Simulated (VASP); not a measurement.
OSZICAR of a VASP finite-displacement phonon run on a 3×3 supercell of a MoTe₂ monolayer (each ionic step displaces an atom; nothing is relaxed):

OSZICAR:
```
...
       N       E                     dE             d eps       ncg     rms          rms(c)
DAV:   1    -0.184221069082E+03    0.14784E-02   -0.11113E-01  1164   0.566E-01    0.152E-01
DAV:   2    -0.184221514642E+03   -0.44556E-03   -0.48963E-03  1352   0.161E-01    0.894E-02
DAV:   3    -0.184221528426E+03   -0.13784E-04   -0.64121E-04  1544   0.113E-01    0.671E-02
DAV:   4    -0.184221472643E+03    0.55783E-04   -0.26838E-04  1480   0.757E-02    0.379E-02
DAV:   5    -0.184221469426E+03    0.32164E-05   -0.42744E-05  1440   0.292E-02    0.197E-02
DAV:   6    -0.184221464618E+03    0.48083E-05   -0.19511E-05  1472   0.219E-02    0.654E-03
DAV:   7    -0.184221464792E+03   -0.17395E-06   -0.16923E-06  1376   0.489E-03    0.314E-03
DAV:   8    -0.184221464710E+03    0.81367E-07   -0.23974E-07  1032   0.184E-03
   2 F= -.18422146E+03 E0= -.18422146E+03  d E =-.119604E-32
       N       E                     dE             d eps       ncg     rms          rms(c)
DAV:   1    -0.184220239239E+03    0.12256E-02   -0.33074E-01  1124   0.961E-01    0.278E-01
DAV:   2    -0.184221680656E+03   -0.14414E-02   -0.15811E-02  1376   0.294E-01    0.179E-01
DAV:   3    -0.184221694622E+03   -0.13966E-04   -0.24273E-03  1504   0.215E-01    0.130E-01
DAV:   4    -0.184221490571E+03    0.20405E-03   -0.95728E-04  1480   0.138E-01    0.681E-02
DAV:   5    -0.184221486556E+03    0.40147E-05   -0.16531E-04  1440   0.581E-02    0.403E-02
DAV:   6    -0.184221463653E+03    0.22903E-04   -0.74810E-05  1464   0.426E-02    0.115E-02
DAV:   7    -0.184221464571E+03   -0.91765E-06   -0.67952E-06  1376   0.866E-03    0.593E-03
DAV:   8    -0.184221464307E+03    0.26378E-06   -0.82242E-07  1344   0.343E-03    0.361E-03
DAV:   9    -0.184221464288E+03    0.19099E-07   -0.27794E-07  1136   0.181E-03
   3 F= -.18422146E+03 E0= -.18422146E+03  d E =-.180896E-32
       N       E                     dE             d eps       ncg     rms          rms(c)
DAV:   1    -0.184220308956E+03    0.11554E-02   -0.22406E-01   560   0.791E-01    0.297E-01
DAV:   2    -0.184221193197E+03   -0.88424E-03   -0.10022E-02   664   0.214E-01    0.134E-01
DAV:   3    -0.184221233506E+03   -0.40309E-04   -0.10826E-03   744   0.137E-01    0.879E-02
DAV:   4    -0.184221178889E+03    0.54617E-04   -0.53947E-04   712   0.107E-01    0.696E-02
DAV:   5    -0.184221166726E+03    0.12163E-04   -0.95925E-05   704   0.417E-02    0.143E-02
DAV:   6    -0.184221172845E+03   -0.61193E-05   -0.13965E-05   736   0.973E-03    0.639E-03
DAV:   7    -0.184221172976E+03   -0.13079E-06   -0.13931E-06   696   0.505E-03    0.380E-03
DAV:   8    -0.184221174282E+03   -0.13059E-05   -0.32496E-07   592   0.167E-03    0.187E-03
DAV:   9    -0.184221175435E+03   -0.11525E-05   -0.20588E-07   456   0.141E-03    0.779E-04
DAV:  10    -0.184221175716E+03   -0.28119E-06   -0.44305E-08   352   0.831E-04    0.545E-04
DAV:  11    -0.184221175956E+03   -0.24036E-06   -0.90937E-09   352   0.595E-04    0.435E-04
DAV:  12    -0.184221176183E+03   -0.22634E-06   -0.20985E-09   352   0.465E-04    0.263E-04
DAV:  13    -0.184221176294E+03   -0.11094E-06    0.42635E-09   368   0.286E-04    0.129E-04
DAV:  14    -0.184221176402E+03   -0.10811E-06    0.82921E-09   352   0.196E-04    0.745E-05
DAV:  15    -0.184221176540E+03   -0.13871E-06    0.99139E-10   376   0.216E-04    0.746E-05
DAV:  16    -0.184221176606E+03   -0.65600E-07    0.10583E-08   352   0.155E-04
   4 F= -.18422118E+03 E0= -.18422118E+03  d E =-.185087E-10
       N       E                     dE             d eps       ncg     rms          rms(c)
DAV:   1    -0.184219762682E+03    0.14139E-02   -0.45321E-01   568   0.104E+00    0.502E-01
DAV:   2    -0.184221489774E+03   -0.17271E-02   -0.21980E-02   664   0.325E-01    0.224E-01
DAV:   3    -0.184221558317E+03   -0.68543E-04   -0.32434E-03   736   0.240E-01    0.148E-01
DAV:   4    -0.184221325539E+03    0.23278E-03   -0.13973E-03   712   0.166E-01    0.108E-01
DAV:   5    -0.184221270701E+03    0.54839E-04   -0.19340E-04   712   0.575E-02    0.290E-02
DAV:   6    -0.184221273955E+03   -0.32541E-05   -0.37648E-05   752   0.179E-02    0.130E-02
DAV:   7    -0.184221272304E+03    0.16508E-05   -0.57317E-06   728   0.110E-02    0.718E-03
DAV:   8    -0.184221272424E+03   -0.12040E-06   -0.12198E-06   656   0.282E-03    0.432E-03
DAV:   9    -0.184221272712E+03   -0.28729E-06   -0.49776E-07   616   0.289E-03    0.226E-03
DAV:  10    -0.184221272845E+03   -0.13297E-06   -0.22484E-07   488   0.264E-03    0.120E-03
DAV:  11    -0.184221273010E+03   -0.16496E-06   -0.41354E-08   384   0.123E-03    0.725E-04
DAV:  12    -0.184221273280E+03   -0.27018E-06   -0.57936E-09   392   0.372E-04    0.245E-04
DAV:  13    -0.184221273479E+03   -0.19902E-06    0.91198E-09   376   0.223E-04    0.184E-04
DAV:  14    -0.184221273613E+03   -0.13390E-06    0.14972E-08   360   0.119E-04    0.138E-04
DAV:  15    -0.184221274004E+03   -0.39124E-06   -0.22322E-08   416   0.183E-04    0.115E-04
DAV:  16    -0.184221274047E+03   -0.43015E-07    0.17916E-08   352   0.768E-05
   5 F= -.18422127E+03 E0= -.18422127E+03  d E =-.438951E-32
       N       E                     dE             d eps       ncg     rms          rms(c)
DAV:   1    -0.184212390225E+03    0.88838E-02   -0.17540E+00  1120   0.499E+00    0.352E-01
DAV:   2    -0.184220787924E+03   -0.83977E-02   -0.87006E-02  1196   0.818E-01    0.153E-01
DAV:   3    -0.184220831894E+03   -0.43970E-04   -0.19025E-03  1504   0.172E-01    0.110E-01
DAV:   4    -0.184220747803E+03    0.84092E-04   -0.63882E-04  1488   0.117E-01    0.828E-02
DAV:   5    -0.184220707299E+03    0.40503E-04   -0.13547E-04  1424   0.472E-02    0.230E-02
DAV:   6    -0.184220709150E+03   -0.18506E-05   -0.25932E-05  1416   0.153E-02    0.129E-02
DAV:   7    -0.184220708563E+03    0.58649E-06   -0.53931E-06  1496   0.114E-02    0.103E-02
DAV:   8    -0.184220708298E+03    0.26531E-06   -0.27051E-06  1472   0.810E-03    0.655E-03
DAV:   9    -0.184220707908E+03    0.39050E-06   -0.11394E-06  1352   0.482E-03    0.211E-03
DAV:  10    -0.184220707940E+03   -0.32633E-07   -0.49977E-07  1240   0.309E-03
   6 F= -.18422071E+03 E0= -.18422071E+03  d E =-.127103E-10
       N       E                     dE             d eps       ncg     rms          rms(c)
DAV:   1    -0.184202840126E+03    0.17868E-01   -0.41190E+00  1144   0.720E+00    0.451E-01
DAV:   2    -0.184220899663E+03   -0.18060E-01   -0.18786E-01  1176   0.114E+00    0.186E-01
DAV:   3    -0.184220947408E+03   -0.47745E-04   -0.32251E-03  1512   0.220E-01    0.137E-01
DAV:   4    -0.184220773686E+03    0.17372E-03   -0.10900E-03  1496   0.154E-01    0.945E-02
DAV:   5    -0.184220711503E+03    0.62183E-04   -0.25634E-04  1392   0.667E-02    0.293E-02
DAV:   6    -0.184220714898E+03   -0.33945E-05   -0.78752E-05  1424   0.400E-02    0.246E-02
DAV:   7    -0.184220708701E+03    0.61969E-05   -0.21761E-05  1440   0.239E-02    0.109E-02
DAV:   8    -0.184220708882E+03   -0.18087E-06   -0.31757E-06  1384   0.677E-03    0.662E-03
DAV:   9    -0.184220708797E+03    0.84721E-07   -0.79851E-07  1336   0.294E-03
   7 F= -.18422071E+03 E0= -.18422071E+03  d E =-.136849E-10
       N       E                     dE             d eps       ncg     rms          rms(c)
DAV:   1    -0.184204673424E+03    0.16035E-01   -0.33913E+00   560   0.695E+00    0.323E-01
DAV:   2    -0.184220147680E+03   -0.15474E-01   -0.15805E-01   572   0.114E+00    0.119E-01
DAV:   3    -0.184220195635E+03   -0.47955E-04   -0.18668E-03   744   0.128E-01    0.924E-02
DAV:   4    -0.184220175734E+03    0.19900E-04   -0.47536E-04   728   0.875E-02    0.753E-02
DAV:   5    -0.184220118727E+03    0.57007E-04   -0.18881E-04   712   0.574E-02    0.253E-02
DAV:   6    -0.184220121050E+03   -0.23224E-05   -0.48472E-05   704   0.285E-02    0.210E-02
DAV:   7    -0.184220118051E+03    0.29984E-05   -0.13950E-05   712   0.183E-02    0.134E-02
DAV:   8    -0.184220117430E+03    0.62128E-06   -0.36638E-06   696   0.749E-03    0.662E-03
DAV:   9    -0.184220116672E+03    0.75812E-06   -0.23997E-06   728   0.541E-03    0.239E-03
DAV:  10    -0.184220116371E+03    0.30090E-06   -0.48154E-07   608   0.191E-03    0.162E-03
DAV:  11    -0.184220116164E+03    0.20740E-06   -0.54935E-08   384   0.101E-03    0.111E-03
DAV:  12    -0.184220115650E+03    0.51325E-06   -0.41505E-07   552   0.223E-03    0.572E-04
DAV:  13    -0.184220115417E+03    0.23353E-06   -0.25876E-07   520   0.167E-03    0.550E-04
DAV:  14    -0.184220115314E+03    0.10282E-06   -0.69362E-08   376   0.102E-03    0.431E-04
DAV:  15    -0.184220115223E+03    0.90604E-07   -0.84844E-08   416   0.106E-03
   8 F= -.18422012E+03 E0= -.18422012E+03  d E =-.239091E-32
       N       E                     dE             d eps       ncg     rms          rms(c)
DAV:   1    -0.184188531956E+03    0.31583E-01   -0.69980E+00   576   0.955E+00    0.697E-01
DAV:   2    -0.184220443690E+03   -0.31912E-01   -0.32989E-01   588   0.123E+00    0.235E-01
DAV:   3    -0.184220374733E+03    0.68958E-04   -0.43307E-03   720   0.200E-01    0.178E-01
DAV:   4    -0.184220266730E+03    0.10800E-03   -0.13027E-03   712   0.136E-01    0.142E-01
DAV:   5    -0.184220122403E+03    0.14433E-03   -0.40432E-04   704   0.792E-02    0.611E-02
DAV:   6    -0.184220122457E+03   -0.54042E-07   -0.12840E-04   720   0.440E-02    0.377E-02
DAV:   7    -0.184220115071E+03    0.73860E-05   -0.42549E-05   728   0.300E-02    0.227E-02
DAV:   8    -0.184220115174E+03   -0.10329E-06   -0.93695E-06   704   0.123E-02    0.116E-02
DAV:   9    -0.184220114446E+03    0.72823E-06   -0.42813E-06   712   0.722E-03    0.470E-03
DAV:  10    -0.184220114583E+03   -0.13651E-06   -0.51312E-07   632   0.223E-03    0.284E-03
DAV:  11    -0.184220114616E+03   -0.33306E-07   -0.48798E-08   400   0.922E-04
   9 F= -.18422011E+03 E0= -.18422011E+03  d E =-.238647E-32
```

Which electronic solver shows in the log?

It is blocked Davidson (ALGO = Normal, or the opening steps of other solvers). The INCAR had ALGO = Normal.

Can the final energy be trusted as converged?

Electronically, yes: the calculation finished and met its thresholds. But the final energy is that of a cell with one Mo atom displaced by 0.015 Å, not of the equilibrium structure. It stopped with EDIFF = 1E-7, NELM = 100 (LDA (Ceperley-Alder, Perdew-Zunger), plane waves, VASP's LDA PAW potentials (set 64)). The cell holds a wide vacuum, so values per volume refer to the whole cell.

The cell is a supercell, built from a database entry that may be metastable or hypothetical.
